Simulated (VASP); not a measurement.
All values below come from r2SCAN meta-GGA, VASP's PBE PAW potentials (set 64) (plane waves; VASP 6.6.1).

VASP ran on this input.

INCAR:
```
LMIXTAU  =  .TRUE.
NELM  =  100   # most electronic steps
ISMEAR  =  1   # Methfessel-Paxton
EDIFF  =  1E-7
LREAL  =  .FALSE.   # projection in real space or not
ENCUT  =  520
ALGO  =  Normal   # blocked Davidson
SIGMA  =  0.1   # width (eV)
PREC  =  Accurate
METAGGA  =  R2SCAN
LMAXMIX  =  4   # l cut-off of mixed one-centre charges
LCHARG  =  .FALSE.
LWAVE  =  .FALSE.
ISIF  =  2   # forces and stress, cell fixed
SYSTEM  =  ZrN
LASPH  =  .TRUE.
```

**KPOINTS**
```
Automatic mesh
0
Gamma
14 14 14
0 0 0
```

POSCAR:
```
ZrN
1.0
  0.0000000000   2.3385548608   2.3385548608
  2.3385548608   0.0000000000   2.3385548608
  2.3385548608   2.3385548608   0.0000000000
Zr N
1 1
Cartesian
  0.0000000000   0.0000000000   0.0000000000
  2.3385548608   2.3385548608   2.3385548608
```

POTCAR, in this order: Zr_sv N (PBE.64 set). Program: vasp_std.

The resulting files:

### OUTCAR
```
 ion  position               nearest neighbor table
   1  0.000  0.000  0.000-   2 2.34   2 2.34   2 2.34   2 2.34   2 2.34   2 2.34
   2  0.500  0.500  0.500-   1 2.34   1 2.34   1 2.34   1 2.34   1 2.34   1 2.34
  LATTYP: Found a face centered cubic cell.
 ALAT       =     4.6771097216
 Subroutine PRICEL returns:
 Original cell was already a primitive cell.
 Subroutine GETGRP returns: Found 48 space group operations
The static configuration has the point symmetry O_h .
The dynamic configuration has the point symmetry O_h .
 Subroutine INISYM returns: Found 48 space group operations
 Subroutine IBZKPT returns following result:
 Found    104 irreducible k-points:

 Following reciprocal coordinates:
            Coordinates               Weight
  0.000000  0.000000  0.000000      1.000000
  0.071429  0.000000  0.000000      8.000000
  0.142857  0.000000  0.000000      8.000000
  0.214286  0.000000  0.000000      8.000000
  0.285714  0.000000  0.000000      8.000000
  0.357143  0.000000  0.000000      8.000000
  0.428571  0.000000  0.000000      8.000000
  0.500000  0.000000  0.000000      4.000000
  0.071429  0.071429  0.000000      6.000000
  0.142857  0.071429  0.000000     24.000000
  0.214286  0.071429  0.000000     24.000000
  0.285714  0.071429  0.000000     24.000000
  0.357143  0.071429  0.000000     24.000000
  0.428571  0.071429  0.000000     24.000000
  0.500000  0.071429  0.000000     24.000000
 -0.428571  0.071429  0.000000     24.000000
 -0.357143  0.071429  0.000000     24.000000
 -0.285714  0.071429  0.000000     24.000000
 -0.214286  0.071429  0.000000     24.000000
 -0.142857  0.071429  0.000000     24.000000
 -0.071429  0.071429  0.000000     12.000000
  0.142857  0.142857  0.000000      6.000000
  0.214286  0.142857  0.000000     24.000000
  0.285714  0.142857  0.000000     24.000000
...
```

### OSZICAR
```
       N       E                     dE             d eps       ncg     rms          rms(c)
DAV:   1     0.111977569962E+03    0.11198E+03   -0.96674E+03  2496   0.143E+03
DAV:   2    -0.387799775385E+02   -0.15076E+03   -0.14355E+03  2920   0.377E+02
DAV:   3    -0.462450090064E+02   -0.74650E+01   -0.72177E+01  3604   0.793E+01
DAV:   4    -0.465900519125E+02   -0.34504E+00   -0.33755E+00  3452   0.149E+01
DAV:   5    -0.465974942308E+02   -0.74423E-02   -0.74414E-02  3400   0.192E+00    0.209E+01
DAV:   6    -0.350331636156E+02    0.11564E+02   -0.13290E+01  3208   0.360E+01    0.622E+00
DAV:   7    -0.359882558500E+02   -0.95509E+00   -0.74968E-01  2820   0.896E+00    0.399E+00
DAV:   8    -0.349207970721E+02    0.10675E+01   -0.83921E-01  2836   0.116E+01    0.135E+00
DAV:   9    -0.357867218019E+02   -0.86592E+00   -0.42338E-01  2764   0.808E+00    0.113E+00
DAV:  10    -0.357746436643E+02    0.12078E-01   -0.36668E-02  3100   0.161E+00    0.826E-01
DAV:  11    -0.357726208199E+02    0.20228E-02   -0.10985E-02  3112   0.734E-01    0.371E-01
DAV:  12    -0.357727349163E+02   -0.11410E-03   -0.22343E-02  3188   0.155E+00    0.111E-01
DAV:  13    -0.357733239222E+02   -0.58901E-03   -0.13285E-03  3260   0.342E-01    0.195E-01
DAV:  14    -0.357732173158E+02    0.10661E-03   -0.76249E-05  2908   0.750E-02    0.176E-01
DAV:  15    -0.357727302603E+02    0.48706E-03   -0.23831E-03  3076   0.352E-01    0.171E-02
DAV:  16    -0.357727058153E+02    0.24445E-04   -0.13114E-04  2848   0.983E-02    0.266E-02
DAV:  17    -0.357727082676E+02   -0.24524E-05   -0.35889E-06  3772   0.137E-02    0.275E-02
DAV:  18    -0.357727480296E+02   -0.39762E-04   -0.22822E-05  2924   0.388E-02    0.245E-02
DAV:  19    -0.357727566687E+02   -0.86391E-05   -0.51462E-06  2864   0.211E-02    0.252E-02
DAV:  20    -0.357727625339E+02   -0.58652E-05   -0.41626E-06  3788   0.162E-02    0.318E-02
DAV:  21    -0.357727624578E+02    0.76095E-07   -0.18214E-07  2452   0.493E-03
   1 F= -.35772762E+02 E0= -.35772466E+02  d E =-.889372E-03
```

### OUTCAR
```
------------------------ aborting loop because EDIFF is reached ----------------------------------------
  FORCE on cell =-STRESS in cart. coord.  units (eV):
  Direction    XX          YY          ZZ          XY          YZ          ZX
  --------------------------------------------------------------------------------------
  Total       -2.1264971     -2.1264971     -2.1264971     -0.0000000      0.0000000      0.0000000
  in kB     -133.1995325   -133.1995325   -133.1995325     -0.0000000      0.0000000      0.0000000
  external PRESSURE =    -133.1995325 kB  Pullay stress =       0.0000000 kB
  volume of cell :       25.58
      direct lattice vectors                 reciprocal lattice vectors
     0.000000000  2.338554861  2.338554861    -0.213807257  0.213807257  0.213807257
     2.338554861  0.000000000  2.338554861     0.213807257 -0.213807257  0.213807257
     2.338554861  2.338554861  0.000000000     0.213807257  0.213807257 -0.213807257
 POSITION                                       TOTAL-FORCE (eV/Angst)
 -----------------------------------------------------------------------------------
      0.00000      0.00000      0.00000        -0.000000      0.000000      0.000000
      2.33855      2.33855      2.33855         0.000000     -0.000000     -0.000000
 -----------------------------------------------------------------------------------
    total drift:                                0.000000      0.000000      0.000000
  FREE ENERGIE OF THE ION-ELECTRON SYSTEM (eV)
  ---------------------------------------------------
  free  energy   TOTEN  =       -35.7727624578 eV

  energy  without entropy=      -35.7718730855  energy(sigma->0) =      -35.77246600
```
(Selected blocks of OUTCAR.)

The compound is ZrN in the rock salt structure. This cell is one point of a volume scan, at 1.06 of the reference volume. The electron count is odd and the run is not spin-polarised, which forces a metal.
